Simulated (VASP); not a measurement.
Method: PBE GGA, VASP's PBE PAW potentials (set 64) (plane waves; VASP).

VASP input:

File POSCAR:
```
Yb
1
    0.0000000000     2.7040520000     2.8140830000
    2.8162870000     0.0000000000     2.8140830000
    2.8162870000     2.7040520000     0.0000000000
Yb
1
Direct
  0.0000000000   0.0000000000   0.0000000000
```

INCAR:
```
SYSTEM  =  Yb
PREC  =  Accurate; ENCUT  =  400; LREAL  =  F
LASPH  =  T; KSPACING  =  0.16; KGAMMA  =  T
EDIFF  =  1E-6; NELM  =  100; ALGO  =  Normal
LMAXMIX  =  6
ISMEAR  =  1; SIGMA  =  0.1
GGA  =  PE
ISIF  =  2
LWAVE  =  F; LCHARG  =  F
```

POTCAR, in this order: Yb_2 (PBE.64 set). Program: vasp_std.

The 4f electrons are frozen in the core of the potential for divalent Yb, so the 4f levels are missing from the bands. This 4f shell is full and carries no moment. Gaps are read on the run's mesh, which can miss a band edge.

### Question
Predict the energy per atom (σ→0), band gap (on the k-mesh).

### Answer

The energy per atom (σ→0) is -1.455 eV/atom and the band gap (on the k-mesh) comes out as none (metal, semimetal or under 0.01 eV).

OSZICAR:
```
...
DAV:   5    -0.144177112574E+01   -0.71552E-07   -0.71525E-07  7896   0.483E-03    0.726E+00
DAV:   6    -0.145015309603E+01   -0.83820E-02   -0.12840E-03  7064   0.332E-01    0.436E+00
DAV:   7    -0.145503132650E+01   -0.48782E-02   -0.28042E-03  7248   0.516E-01    0.544E-02
DAV:   8    -0.145505556785E+01   -0.24241E-04   -0.69182E-05  6280   0.802E-02    0.137E-02
DAV:   9    -0.145505950224E+01   -0.39344E-05   -0.66101E-06  8112   0.258E-02    0.373E-03
DAV:  10    -0.145505836429E+01    0.11380E-05   -0.28646E-06  5952   0.134E-02    0.313E-03
DAV:  11    -0.145505842395E+01   -0.59654E-07   -0.84372E-08  3104   0.263E-03
   1 F= -.14550584E+01 E0= -.14546539E+01  d E =-.121352E-02
```

The crystal is fcc Yb with its lattice strained to a face-centred orthorhombic cell (Fmmm). The cell was not relaxed at this level. The run is one of a series of settings (KGAMMA = .TRUE., KSPACING = 0.16, KPOINTS file removed against the base run), some of them coarse on purpose.
